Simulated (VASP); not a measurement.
Output of a VASP run:

OSZICAR:
```
       N       E                     dE             d eps       ncg     rms          rms(c)
DAV:   1     0.170080986995E+03    0.17008E+03   -0.10232E+04  2496   0.163E+03
DAV:   2    -0.140365532238E+02   -0.18412E+03   -0.17642E+03  2760   0.533E+02
DAV:   3    -0.246898232963E+02   -0.10653E+02   -0.10109E+02  3592   0.105E+02
DAV:   4    -0.254143491500E+02   -0.72453E+00   -0.71636E+00  3828   0.273E+01
DAV:   5    -0.254423541078E+02   -0.28005E-01   -0.27973E-01  3768   0.422E+00    0.133E+01
DAV:   6    -0.219859326692E+02    0.34564E+01   -0.17693E+01  3884   0.379E+01    0.393E+00
DAV:   7    -0.218708618361E+02    0.11507E+00   -0.65676E-01  3420   0.887E+00    0.238E+00
DAV:   8    -0.218618957638E+02    0.89661E-02   -0.12257E-01  3096   0.352E+00    0.505E-01
DAV:   9    -0.218598798632E+02    0.20159E-02   -0.24689E-02  3644   0.112E+00    0.308E-01
DAV:  10    -0.218599315145E+02   -0.51651E-04   -0.13314E-03  3420   0.471E-01    0.972E-02
DAV:  11    -0.218598559338E+02    0.75581E-04   -0.59442E-04  3572   0.188E-01    0.265E-02
DAV:  12    -0.218598555460E+02    0.38781E-06   -0.29960E-05  3836   0.773E-02    0.603E-03
DAV:  13    -0.218598549429E+02    0.60313E-06   -0.27399E-06  2956   0.145E-02
   1 F= -.21859855E+02 E0= -.21859559E+02  d E =-.218599E+02
```

### OUTCAR
```
------------------------ aborting loop because EDIFF is reached ----------------------------------------
  FORCE on cell =-STRESS in cart. coord.  units (eV):
  Direction    XX          YY          ZZ          XY          YZ          ZX
  --------------------------------------------------------------------------------------
  Total       -0.0256578     -0.0256578     -0.0256578      0.0000000      0.0000000      0.0000000
  in kB       -1.8683088     -1.8683088     -1.8683088      0.0000000      0.0000000      0.0000000
  external PRESSURE =      -1.8683088 kB  Pullay stress =       0.0000000 kB
  volume of cell :       22.00
      direct lattice vectors                 reciprocal lattice vectors
     0.000000000  2.224079503  2.224079503    -0.224812107  0.224812107  0.224812107
     2.224079503  0.000000000  2.224079503     0.224812107 -0.224812107  0.224812107
     2.224079503  2.224079503  0.000000000     0.224812107  0.224812107 -0.224812107
  FREE ENERGIE OF THE ION-ELECTRON SYSTEM (eV)
  ---------------------------------------------------
  free  energy   TOTEN  =       -21.8598549429 eV

  energy  without entropy=      -21.8589656229  energy(sigma->0) =      -21.85955850

 reached required accuracy - stopping structural energy minimisation
```
(Selected blocks of OUTCAR.)

### POSCAR
```
NbC
1
    0.0000000000     2.2240795032     2.2240795032
    2.2240795032     0.0000000000     2.2240795032
    2.2240795032     2.2240795032    -0.0000000000
Nb C
1 1
Direct
  0.0000000000   0.0000000000   0.0000000000
  0.5000000000   0.5000000000   0.5000000000
```

### Question
Reconstruct the remaining input files.

### Answer
Several could match; the one computed here: the input of the run itself, PBEsol GGA, plane waves, VASP's PBE PAW potentials (set 64).

INCAR:
```
# general
SYSTEM  = NbC
PREC    = Accurate
ENCUT   = 620   # plane-wave cut-off (eV)
LREAL   = .FALSE.   # projection in real space or not
LASPH   = .TRUE.   # aspherical one-centre terms

# electronic loop
EDIFF   = 1E-6
NELM    = 100   # most electronic steps
ALGO    = Normal   # blocked Davidson
LMAXMIX = 4   # l cut-off of mixed one-centre charges

# smearing
ISMEAR  = 1
SIGMA   = 0.1   # width (eV)

# functional
GGA     = PS   # PBEsol

# ions
IBRION  = 2
NSW     = 40
ISIF    = 3
EDIFFG  = -0.02

# output
LWAVE   = .FALSE.
LCHARG  = .FALSE.
```

### KPOINTS
```
Automatic mesh
0
Gamma
14 14 14
0 0 0
```

POTCAR, in this order: Nb_sv C (PBE.64 set). Program: vasp_std.

The compound is NbC in the rock salt structure. It was relaxed first. The electron count is odd and the run is not spin-polarised, which forces a metal.
